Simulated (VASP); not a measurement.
Calculation: PBE GGA, VASP's PBE PAW potentials (set 64) (plane waves; VASP 6.6.1).

A VASP calculation is set up with these files.

### INCAR
```
# general
SYSTEM  = GaP
PREC    = Accurate
ENCUT   = 400
LREAL   = F
LASPH   = T   # aspherical one-centre terms

# electronic loop
EDIFF   = 1E-8
NELM    = 100   # most electronic steps
ALGO    = Normal
LMAXMIX = 4

# smearing
ISMEAR  = 0   # Gaussian
SIGMA   = 0.05

# functional
GGA     = PE

# ions
IBRION  = 1
NSW     = 30   # most ionic steps
ISIF    = 2
EDIFFG  = -0.001

# output
LWAVE   = F
LCHARG  = F
```

KPOINTS:
```
Automatic mesh
0
Gamma
7 7 7
0 0 0
```

### POSCAR
```
GaP
1
    0.0000000000     2.7866930444     2.7866930444
    2.7866930444     0.0000000000     2.7866930444
    2.7866930444     2.7866930444     0.0000000000
Ga P
1 1
Direct
  0.0000000000   0.0000000000   0.0000000000
  0.2500000000   0.2500000000   0.2500000000
```

POTCAR, in this order: Ga_d P (PBE.64 set). Program: vasp_std.

Output

File OSZICAR:
```
       N       E                     dE             d eps       ncg     rms          rms(c)
DAV:   1     0.727497510102E+02    0.72750E+02   -0.81424E+03   538   0.168E+03
DAV:   2    -0.396950873572E+01   -0.76719E+02   -0.74533E+02   570   0.296E+02
DAV:   3    -0.926810389774E+01   -0.52986E+01   -0.52795E+01   645   0.716E+01
DAV:   4    -0.935759691646E+01   -0.89493E-01   -0.89456E-01   611   0.101E+01
DAV:   5    -0.936009028062E+01   -0.24934E-02   -0.24931E-02   653   0.137E+00    0.395E+00
DAV:   6    -0.912849315321E+01    0.23160E+00   -0.46294E-01   773   0.119E+01    0.257E+00
DAV:   7    -0.910700638654E+01    0.21487E-01   -0.10175E-01   638   0.224E+00    0.106E+00
DAV:   8    -0.910732926527E+01   -0.32288E-03   -0.13494E-02   615   0.169E+00    0.131E-01
DAV:   9    -0.910772829194E+01   -0.39903E-03   -0.15865E-03   669   0.690E-01    0.963E-02
DAV:  10    -0.910780011625E+01   -0.71824E-04   -0.12967E-04   695   0.115E-01    0.508E-02
DAV:  11    -0.910788196589E+01   -0.81850E-04   -0.12985E-04   550   0.119E-01    0.776E-03
DAV:  12    -0.910788088754E+01    0.10784E-05   -0.54449E-06   695   0.359E-02    0.231E-03
DAV:  13    -0.910788127525E+01   -0.38771E-06   -0.15446E-06   606   0.120E-02    0.183E-03
DAV:  14    -0.910788126260E+01    0.12644E-07   -0.90004E-08   635   0.304E-03    0.160E-03
DAV:  15    -0.910788125786E+01    0.47439E-08   -0.79809E-09   420   0.873E-04
   1 F= -.91078813E+01 E0= -.91078813E+01  d E =-.910788E+01
```

### OUTCAR
```
------------------------ aborting loop because EDIFF is reached ----------------------------------------
  FORCE on cell =-STRESS in cart. coord.  units (eV):
  Direction    XX          YY          ZZ          XY          YZ          ZX
  --------------------------------------------------------------------------------------
  Total       -0.7468364     -0.7468364     -0.7468364     -0.0000000      0.0000000     -0.0000000
  in kB      -27.6464053    -27.6464053    -27.6464053     -0.0000000      0.0000000     -0.0000000
  external PRESSURE =     -27.6464053 kB  Pullay stress =       0.0000000 kB
  volume of cell :       43.28
      direct lattice vectors                 reciprocal lattice vectors
     0.000000000  2.786693044  2.786693044    -0.179424139  0.179424139  0.179424139
     2.786693044  0.000000000  2.786693044     0.179424139 -0.179424139  0.179424139
     2.786693044  2.786693044  0.000000000     0.179424139  0.179424139 -0.179424139
  FREE ENERGIE OF THE ION-ELECTRON SYSTEM (eV)
  ---------------------------------------------------
  free  energy   TOTEN  =        -9.1078812579 eV

  energy  without entropy=       -9.1078812579  energy(sigma->0) =       -9.10788126

 reached required accuracy - stopping structural energy minimisation
```
(Selected blocks of OUTCAR.)

The compound is GaP in the zinc blende structure. This cell is one point of a volume scan, at 1.04 of the reference volume.
